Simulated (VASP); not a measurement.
Given:

```yaml
crystal:
  lattice:
    - [0.00000, 3.32689, 3.32689]
    - [3.32689, 0.00000, 3.32689]
    - [3.32689, 3.32689, 0.00000]
  atoms:
    - { symbol: Sn, position: [0.00000, 0.00000, 0.00000] }
    - { symbol: Sn, position: [0.25000, 0.25000, 0.25000] }
```

Computed with PBE GGA, VASP's PBE PAW potentials (set 64) (plane waves; VASP). Run without spin–orbit coupling (which would split the threefold levels at Γ), with 520 eV cut-off, Gaussian smearing of 0.050 eV, potentials Sn_d.

Problem. Give the energies of bands 12 to 17 at the high-symmetry points, in eV from the Fermi level.

Solution. 
```
band      Γ      X      U      L      W
----  -----  -----  -----  -----  -----
12    -1.00  -7.13  -6.67  -5.89  -7.08
13     0.23  -2.08  -2.90  -0.86  -2.60
14     0.23  -2.08  -1.76  -0.86  -2.60
15     0.23   1.04   1.28   0.00   3.35
16     2.29   1.04   3.39   3.34   3.35
17     2.29   7.40   5.59   3.34   4.15
```

It has no gap at this level: it comes out as a metal or semimetal.

The compound is Sn in the diamond structure, grey tin, stable below 13 °C. It was relaxed first, which changed the volume by +8 %.
